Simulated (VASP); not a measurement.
Computed with HSE06 screened hybrid, VASP's PBE PAW potentials (set 64) (plane waves; VASP).

Input for VASP

**INCAR**
```
# general
SYSTEM    =  AuSi63
PREC      =  Normal
ENCUT     =  400   # plane-wave cut-off (eV)
LREAL     =  Auto   # projection in real space or not
LASPH     =  T
ISYM      =  0
NELECT    =  261.0

# electronic loop
EDIFF     =  1E-5   # SCF stop (eV)
NELM      =  50   # most electronic steps
NELMIN    =  4
ALGO      =  Normal
LMAXMIX   =  6   # l cut-off of mixed one-centre charges

# smearing
ISMEAR    =  0
SIGMA     =  0.05   # width (eV)

# functional
GGA       =  PE   # PBE
LHFCALC   =  T
AEXX      =  0.25
HFSCREEN  =  0.2   # 1/Angstrom
PRECFOCK  =  Fast

# spin
ISPIN     =  2   # spin-polarised
MAGMOM    =  64*0.0156
NUPDOWN   =  1

# ions
ISIF      =  0

# output
LWAVE     =  F
LCHARG    =  F
LORBIT    =  10
```

**POSCAR**
```
AuSi63
10.9370750
  0.9999999726   0.0000000000   0.0000000000
  0.0000000000   0.9999999726   0.0000000000
  0.0000000000   0.0000000000   0.9999999726
Si Au
63 1
Direct
  0.5000776772   0.0001594242   0.0003879380
  0.6269286342   0.1246782345   0.1251682044
  0.7506001998   0.2493038370   0.9997637353
  0.8768336644   0.3733528129   0.1236384187
  0.7501663513   0.9991073328   0.2501779235
  0.8749384865   0.1250828231   0.3734665464
  0.0000273275   0.0000151372   0.0000781711
  0.1250637411   0.1247562108   0.1251905277
  0.2495713558   0.2494479036   0.0005110506
  0.3754298992   0.3749387095   0.1240118553
  0.5001159641   0.5001929198   0.0001751159
  0.6254743902   0.6247193755   0.1240572848
  0.7501406243   0.7504888236   0.0002732441
  0.8752843826   0.8755059315   0.1248687517
  0.2502658483   0.0007158543   0.2505085548
  0.3756754674   0.1255770378   0.3757752231
  0.4990519305   0.2495873247   0.2491218374
  0.6305530000   0.3744798379   0.3678997934
  0.7531059863   0.5005834393   0.2467188616
  0.8756929140   0.6243021219   0.3747703774
  0.5001207755   0.0003349468   0.5001493080
  0.6243635870   0.1255612549   0.6246323078
  0.7500830486   0.2504525065   0.5010739129
  0.8759649826   0.3751554057   0.6247175716
  0.7496210177   0.0004916132   0.7497823716
  0.8750112400   0.1246538103   0.8748960811
  0.9998753534   0.5000980009   0.0003897784
  0.1244486195   0.6275839168   0.1247823041
  0.2498568195   0.7505678059   0.9998324600
  0.3734630750   0.8762473142   0.1248002200
  0.0006071205   0.2495409063   0.2499355565
  0.1243646102   0.3751332721   0.3756325015
  0.2490265803   0.4975638345   0.2487810001
  0.3710352573   0.6290061733   0.3693398971
  0.5018135515   0.7501838895   0.2488691346
  0.6244556014   0.8754666942   0.3754663035
  0.9998227422   0.0000066915   0.5002821705
  0.1251672005   0.1250453532   0.6267955957
  0.2499569425   0.2503485845   0.4993841036
  0.3692314221   0.3741534015   0.6328656912
  0.6290848639   0.6288199893   0.6307458382
  0.7499421886   0.7491916504   0.4981709716
  0.8748919214   0.8754767538   0.6265793102
  0.2499522798   0.9992577908   0.7501412928
  0.3732733172   0.1245261321   0.8754668059
  0.5008075291   0.2493850787   0.7514209927
  0.6246661682   0.3747993681   0.8763426899
  0.7509284661   0.4973615256   0.7513723305
  0.8755232757   0.6273127420   0.8755054621
  0.9995377097   0.7504020282   0.2502080437
  0.1248084257   0.8758102288   0.3737062519
  0.0001527847   0.5002358140   0.5001678273
  0.1244451724   0.6244370830   0.6254494727
  0.2500170622   0.7494076571   0.5019608842
  0.3755762353   0.8755766865   0.6247716291
  0.9996299864   0.2494989550   0.7504284795
  0.1230606928   0.3735109393   0.8769635913
  0.2466487679   0.5005636627   0.7537696625
  0.3745422638   0.6245503177   0.8762476736
  0.4980878907   0.7500264728   0.7512448161
  0.6264037166   0.8760946239   0.8755260261
  0.0003131112   0.7502281124   0.7500026555
  0.1246785490   0.8754719967   0.8751772997
  0.4995802291   0.4975279231   0.5003643075
```

### KPOINTS
```
kpoints
0
G
  1 1 1
```

POTCAR, in this order: Si Au (PBE.64 set). Program: vasp_gam. Read from the step before: WAVECAR.

The run wrote:

### OUTCAR
```
 ion  position               nearest neighbor table
   1  0.500  0.000  0.000-  30 2.37  61 2.37  45 2.37   2 2.38
   2  0.627  0.125  0.125-   3 2.36   5 2.36   1 2.38  17 2.38
   3  0.751  0.249  1.000-   2 2.36  26 2.36   4 2.36  47 2.37
   4  0.877  0.373  0.124-  27 2.36  31 2.36  19 2.36   3 2.36
   5  0.750  0.999  0.250-   2 2.36  14 2.36   6 2.36  36 2.37
   6  0.875  0.125  0.373-  31 2.36   5 2.36  37 2.38  23 2.39
   7  0.000  0.000  0.000-  14 2.36  63 2.36  26 2.37   8 2.37
   8  0.125  0.125  0.125-   9 2.36  31 2.36  15 2.37   7 2.37
   9  0.250  0.249  0.001-  45 2.36   8 2.36  57 2.36  10 2.37
  10  0.375  0.375  0.124-  11 2.36  33 2.36  17 2.36   9 2.37
  11  0.500  0.500  0.000-  12 2.36  47 2.36  10 2.36  59 2.36
  12  0.625  0.625  0.124-  11 2.36  35 2.36  13 2.36  19 2.36
  13  0.750  0.750  0.000-  49 2.36  61 2.36  12 2.36  14 2.37
  14  0.875  0.876  0.125-   5 2.36   7 2.36  50 2.37  13 2.37
  15  0.250  0.001  0.251-  30 2.36  51 2.36   8 2.37  16 2.37
  16  0.376  0.126  0.376-  21 2.36  17 2.36  39 2.36  15 2.37
  17  0.499  0.250  0.249-  16 2.36  10 2.36  18 2.37   2 2.38
  18  0.631  0.374  0.368-  19 2.34  17 2.37  23 2.38  64 2.44
  19  0.753  0.501  0.247-  18 2.34   4 2.36  20 2.36  12 2.36
  20  0.876  0.624  0.375-  52 2.36  42 2.36  19 2.36  50 2.36
  21  0.500  0.000  0.500-  36 2.36  55 2.36  22 2.36  16 2.36
  22  0.624  0.126  0.625-  21 2.36  23 2.36  46 2.36  25 2.37
  23  0.750  0.250  0.501-  22 2.36  24 2.36  18 2.38   6 2.39
  24  0.876  0.375  0.625-  52 2.36  48 2.36  23 2.36  56 2.37
...
```

File OSZICAR:
```
       N       E                     dE             d eps       ncg     rms          rms(c)
DAV:   1    -0.404511529517E+03   -0.40451E+03   -0.12689E+01   660   0.822E+00    0.193E+01
DAV:   2    -0.404607796089E+03   -0.96267E-01   -0.38843E-01   735   0.147E+00    0.126E+01
DAV:   3    -0.404590158863E+03    0.17637E-01   -0.46334E-02   738   0.441E-01    0.749E+00
DAV:   4    -0.404584410161E+03    0.57487E-02   -0.13758E-02   717   0.213E-01    0.430E+00
DAV:   5    -0.404582536629E+03    0.18735E-02   -0.25140E-03   732   0.855E-02    0.249E+00
DAV:   6    -0.404581712356E+03    0.82427E-03   -0.60856E-04   768   0.565E-02    0.142E+00
DAV:   7    -0.404581490393E+03    0.22196E-03   -0.37080E-04   720   0.352E-02    0.801E-01
DAV:   8    -0.404581424388E+03    0.66005E-04   -0.65237E-05   684   0.156E-02    0.457E-01
DAV:   9    -0.404581404468E+03    0.19919E-04   -0.19121E-05   432   0.884E-03    0.265E-01
DAV:  10    -0.404581401531E+03    0.29378E-05   -0.11323E-05   396   0.638E-03
   1 F= -.40458140E+03 E0= -.40458140E+03  d E =-.570375E-11  mag=     1.0000
```

OUTCAR:
```
------------------------ aborting loop because EDIFF is reached ----------------------------------------
  volume of cell :     1308.29
      direct lattice vectors                 reciprocal lattice vectors
    10.937074700  0.000000000  0.000000000     0.091432127  0.000000000  0.000000000
     0.000000000 10.937074700  0.000000000     0.000000000  0.091432127  0.000000000
     0.000000000  0.000000000 10.937074700     0.000000000  0.000000000  0.091432127
 POSITION                                       TOTAL-FORCE (eV/Angst)
 -----------------------------------------------------------------------------------
      5.46939      0.00174      0.00424        -0.005035     -0.016015     -0.002424
      6.85677      1.36362      1.36897         0.024202      0.015596     -0.005056
      8.20937      2.72665     10.93449         0.001166     -0.007098     -0.004662
      9.59000      4.08339      1.35224        -0.006908      0.012731     -0.003858
      8.20463     10.92731      2.73621        -0.004607     -0.004188      0.006410
      9.56927      1.36804      4.08463        -0.014286      0.021166     -0.023194
      0.00030      0.00017      0.00085         0.000304     -0.011482     -0.001467
      1.36783      1.36447      1.36922         0.001427      0.007580      0.007442
      2.72958      2.72823      0.00559        -0.005315     -0.006457      0.005502
      4.10610      4.10073      1.35633         0.003045      0.003373     -0.011137
      5.46981      5.47065      0.00192        -0.001367     -0.001283      0.003927
      6.84086      6.83260      1.35682        -0.001441     -0.001410     -0.019957
      8.20434      8.20815      0.00299        -0.004941     -0.003729     -0.006969
      9.57305      9.57547      1.36570         0.002505      0.009767      0.003949
      2.73718      0.00783      2.73983         0.003917     -0.014132      0.015333
      4.10879      1.37345      4.10988         0.007308      0.009404      0.012429
      5.45817      2.72976      2.72466        -0.074748      0.001304      0.003886
      6.89641      4.09571      4.02375         0.120448      0.003770     -0.142695
      8.23678      5.47492      2.69838         0.010559      0.031588     -0.017272
      9.57752      6.82804      4.09889         0.013159      0.002530      0.009490
      5.46986      0.00366      5.47017        -0.004505     -0.011991      0.000040
      6.82871      1.37327      6.83165        -0.011985      0.017145     -0.011361
      8.20371      2.73922      5.48028        -0.011081      0.005922      0.073821
      9.58049      4.10310      6.83258        -0.004861      0.001180     -0.014274
      8.19866      0.00538      8.20043        -0.000749     -0.006161     -0.009486
      9.57006      1.36335      9.56880        -0.003792      0.004908     -0.005003
     10.93571      5.46961      0.00426         0.004101     -0.067856     -0.000458
      1.36110      6.86393      1.36475         0.007453      0.057882      0.001231
      2.73270      8.20902     10.93524         0.007728     -0.004489      0.013185
      4.08459      9.58358      1.36495        -0.036468      0.000895     -0.002542
      0.00664      2.72925      2.73356         0.003298     -0.008712      0.003133
      1.36019      4.10286      4.10832        -0.002319      0.005045      0.011558
      2.72362      5.44189      2.72094         0.024468     -0.118230      0.027893
      4.05804      6.87949      4.03950        -0.090259      0.152300     -0.104461
      5.48837      8.20482      2.72190         0.072364     -0.027238      0.027763
      6.82972      9.57504      4.10650        -0.003549      0.014981      0.010246
     10.93514      0.00007      5.47162         0.002480     -0.012433      0.010758
      1.36896      1.36763      6.85531         0.004186      0.020019      0.018001
      2.73380      2.73808      5.46180         0.010118     -0.001644     -0.066852
      4.03831      4.09214      6.92170        -0.116529      0.002601      0.132224
      6.88035      6.87745      6.89851         0.095799      0.158220      0.091391
      8.20217      8.19397      5.44853        -0.033034     -0.035228     -0.064263
      9.56876      9.57515      6.85294         0.002360      0.007263      0.033258
      2.73375     10.92896      8.20435         0.001206     -0.014913     -0.002725
      4.08252      1.36195      9.57505        -0.026481      0.016857     -0.005079
      5.47737      2.72754      8.21835         0.080821     -0.002943      0.006170
      6.83202      4.09921      9.58463        -0.006620     -0.000358      0.005597
      8.21296      5.43968      8.21782        -0.020896     -0.114043     -0.015619
      9.57566      6.86097      9.57547        -0.009748      0.065004     -0.007169
     10.93202      8.20720      2.73654         0.013424     -0.006998      0.014629
      1.36504      9.57880      4.08725         0.008095     -0.000082     -0.035140
      0.00167      5.47112      5.47037        -0.001706     -0.001946     -0.002251
      1.36107      6.82952      6.84059        -0.011055     -0.003704     -0.008849
      2.73446      8.19633      5.48998         0.035767     -0.034685      0.071917
      4.10771      9.57625      6.83317         0.007488      0.012274     -0.009142
     10.93303      2.72879      8.20749        -0.016420     -0.003428     -0.002179
      1.34592      4.08512      9.59142         0.005333      0.007752     -0.003447
      2.69762      5.47470      8.24404        -0.005416      0.035215      0.013143
      4.09640      6.83075      9.58359         0.003114      0.002615      0.017256
      5.44762      8.20310      8.21642        -0.079581     -0.029721     -0.023155
      6.85102      9.58191      9.57569         0.038656      0.004998     -0.002919
      0.00342      8.20530      8.20284        -0.005488     -0.002273     -0.010572
      1.36362      9.57510      9.57188         0.000828      0.006811     -0.006048
      5.46395      5.44150      5.47252         0.004064     -0.143828      0.000100
 -----------------------------------------------------------------------------------
    total drift:                               -0.010656      0.062466      0.029137
  FREE ENERGIE OF THE ION-ELECTRON SYSTEM (eV)
  ---------------------------------------------------
  free  energy   TOTEN  =      -404.5814015306 eV

  energy  without entropy=     -404.5814015306  energy(sigma->0) =     -404.58140153

  exchange ACFDT corr.  =         0.00000000  see jH, gK, PRB 81, 115126

 total charge

# of ion       s       p       d       tot
------------------------------------------
    1        0.756   0.942   0.000   1.698
    2        0.753   0.947   0.000   1.700
    3        0.747   0.960   0.000   1.707
    4        0.752   0.957   0.000   1.709
    5        0.747   0.960   0.000   1.707
    6        0.753   0.945   0.000   1.698
    7        0.747   0.958   0.000   1.706
    8        0.749   0.956   0.000   1.705
    9        0.747   0.960   0.000   1.707
   10        0.747   0.960   0.000   1.708
   11        0.746   0.964   0.000   1.710
   12        0.747   0.961   0.000   1.708
   13        0.747   0.961   0.000   1.708
   14        0.749   0.956   0.000   1.704
   15        0.748   0.959   0.000   1.706
   16        0.747   0.960   0.000   1.706
   17        0.754   0.945   0.000   1.699
   18        0.768   0.912   0.000   1.680
   19        0.752   0.958   0.000   1.710
   20        0.747   0.960   0.000   1.707
   21        0.746   0.963   0.000   1.709
   22        0.747   0.960   0.000   1.706
   23        0.754   0.941   0.000   1.695
   24        0.747   0.960   0.000   1.707
...
```
(Selected blocks of OUTCAR.)

The cell is charged, with a uniform compensating background. The supercell is sampled at Γ alone, which is coarse: total energies, pressure and levels can be off, energies of defects by several tenths of an eV.

The cell is a supercell with a defect, built from Si (diamond): Au_Si, charge +2. The cell's shape comes from a PBE relaxation.
